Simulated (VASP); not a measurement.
Level of theory: PBE GGA, VASP's PBE PAW potentials (set 64) (plane waves; VASP 6.6.1).

VASP input:

### POSCAR
```
Na
1
   -2.1446520000     2.1693000000     2.1024810000
    2.1446520000    -2.1693000000     2.1024810000
    2.1446520000     2.1693000000    -2.1024810000
Na
1
Direct
  0.0000000000   0.0000000000   0.0000000000
```

**INCAR**
```
LWAVE=.False.
ISIF=2   # forces and stress, cell fixed
LASPH=.True.
LCHARG=.False.
LREAL=.False.   # projection in real space or not
PREC=Accurate
ISMEAR=1   # Methfessel-Paxton
ALGO=Normal   # blocked Davidson
SIGMA=0.1
EDIFF=1E-6
ENCUT=400
SYSTEM=Na
GGA=PE   # PBE
NELM=100   # most electronic steps
NBANDS=5
```

**KPOINTS**
```
Regular mesh
0
gamma
  11 11 11
```

POTCAR, in this order: Na_pv (PBE.64 set). Program: vasp_std.

Question: Predict the energy per atom (σ→0).

Answer: 
* **energy per atom (σ→0)**: -1.311 eV/atom

**OSZICAR**
```
...
DAV:   3    -0.130314802218E+01   -0.72083E+00   -0.72083E+00  2635   0.522E+01
DAV:   4    -0.131098512045E+01   -0.78371E-02   -0.78371E-02  2875   0.530E+00
DAV:   5    -0.131109222963E+01   -0.10711E-03   -0.10711E-03  2665   0.507E-01    0.205E-01
DAV:   6    -0.131088360222E+01    0.20863E-03   -0.54087E-04  2725   0.519E-01    0.139E-01
DAV:   7    -0.131077982235E+01    0.10378E-03   -0.11576E-03  2455   0.638E-01    0.150E-02
DAV:   8    -0.131077052334E+01    0.92990E-05   -0.52872E-05  2685   0.226E-01    0.294E-03
DAV:   9    -0.131077103992E+01   -0.51658E-06   -0.17497E-07  1510   0.625E-03
   1 F= -.13107710E+01 E0= -.13108445E+01  d E =0.220230E-03
```

The compound is Na in the bcc structure. The cell was not relaxed at this level, and it is strained slightly from cubic to body-centred orthorhombic. The run is one of a series of settings (NBANDS = 5 against the base run), some of them coarse on purpose.
